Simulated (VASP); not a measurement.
PbSe (rock salt), at 0.96 of the tabulated volume:

```
PbSe
1.0
    0.00000     3.01864     3.01864
    3.01864     0.00000     3.01864
    3.01864     3.01864     0.00000
Pb Se
1 1
Direct
  0.00000   0.00000   0.00000
  0.50000   0.50000   0.50000
```

The highest filled band near L, direction along the valley's axis, from PBE with spin-orbit coupling in VASP (PAW); its two spin partners are averaged. At this level and volume the two band edges at L are inverted against those of real PbSe at ambient pressure, so neither the gap nor the mass stands for the real material. The size of the inverted gap over the points computed is 0.24 eV, and the next band on that side lies 1.36 eV away at the edge.

Numerical set-up: 400 eV cut-off, 9×9×9 Γ-centred mesh, Gaussian smearing of 0.050 eV, potentials Pb_d Se.

```csv
distance from the edge in k (1/Å),distance in energy (meV)
0.018,6.0
0.025,11.3
0.035,21.2
0.050,40.1
0.070,70.4
```

Problem. Fit E(1 + αE) = ħ²k²/2m* (ħ²/2m0 = 3.810 eV Å²) and predict the row at 0.095 1/Å.

Solution. Least squares on the energies gives the hole mass m* = 0.201 m0 and α = 4.57 per eV, and so 113.0 meV. The run gave 113.2 meV, +0.2 meV from the fit.

Left out are points under 3 meV from the edge, since the levels carry 0.1 meV, and points farther than half the way to the next band.

The compound is PbSe in the rock salt structure. The cell was not relaxed at this level.
